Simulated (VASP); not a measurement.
Computed with LDA (Ceperley-Alder, Perdew-Zunger), VASP's LDA PAW potentials (set 64) (plane waves; VASP).

Input for VASP

INCAR:
```
LREAL  =  .FALSE.
ENCUT  =  300
ALGO  =  Normal   ! blocked Davidson
LASPH  =  .TRUE.   ! aspherical one-centre terms
LMAXMIX  =  4   ! l cut-off of mixed one-centre charges
LWAVE  =  .FALSE.
NELM  =  100
EDIFF  =  1E-6   ! SCF stop (eV)
SIGMA  =  0.05   ! width (eV)
PREC  =  Accurate
SYSTEM  =  InCuS2
ISMEAR  =  -1
ISIF  =  2   ! forces and stress, cell fixed
LCHARG  =  .FALSE.
```

**POSCAR**
```
InCuS2
1
   -2.8016030000     2.8016030000     5.6465310000
    2.8016030000    -2.8016030000     5.6465310000
    2.8016030000     2.8016030000    -5.6465310000
In Cu S
2 2 4
Direct
  0.5000000000   0.5000000000   0.0000000000
  0.2500000000   0.7500000000   0.5000000000
  0.7500000000   0.2500000000   0.5000000000
  0.0000000000   0.0000000000   0.0000000000
  0.8750000000   0.9038000000   0.5288000000
  0.0962000000   0.6250000000   0.9712000000
  0.3750000000   0.3462000000   0.4712000000
  0.6538000000   0.1250000000   0.0288000000
```

**KPOINTS**
```
Automatic mesh
0
Gamma
4 4 4
0 0 0
```

POTCAR, in this order: In_d Cu S (LDA.64 set). Program: vasp_std.

At this cut-off the stress carries a Pulay error, which pulls relaxed volumes low. Unless said otherwise, spin-orbit coupling is left out, though it shifts the bands of the heavy elements here.

Question: What does the run give for the energy per atom (σ→0), pressure, largest force, band gap (on the k-mesh)?

Answer: 
* **energy per atom (σ→0)**: -4.799 eV/atom
* **band gap (on the k-mesh)**: none resolved (at Γ the highest valence and lowest conduction levels lie closer together than the 0.05 eV smearing, which leaves both partly filled)
* **pressure**: -6.81 GPa
* **largest force**: 0.071 eV/Å

**OSZICAR**
```
...
DAV:  11    -0.383907170635E+02    0.36286E-02   -0.44867E-02  1625   0.359E+00    0.219E-01
DAV:  12    -0.383909020473E+02   -0.18498E-03   -0.54541E-03  1748   0.759E-01    0.910E-02
DAV:  13    -0.383909341121E+02   -0.32065E-04   -0.32330E-04  1580   0.110E-01    0.919E-02
DAV:  14    -0.383908976015E+02    0.36511E-04   -0.29043E-04  1697   0.311E-01    0.389E-02
DAV:  15    -0.383908950560E+02    0.25455E-05   -0.43878E-05  1324   0.419E-02    0.197E-02
DAV:  16    -0.383908931226E+02    0.19334E-05   -0.80846E-06  1644   0.400E-02    0.196E-02
DAV:  17    -0.383908931892E+02   -0.66592E-07   -0.13749E-06   699   0.177E-02
   1 F= -.38390893E+02 E0= -.38388655E+02  d E =-.447725E-02
```

The structure comes from a computed database's InCuS2 entry; how it stands against other phases isn't given here. The cell was not relaxed at this level. The k-mesh is coarse (spacing up to 0.40 per Å, 2π included), so the numbers may not be converged in it. The run is one of a series of settings (GGA removed, POTCAR In_d Cu S (LDA.64 set) against the base run), some of them coarse on purpose.
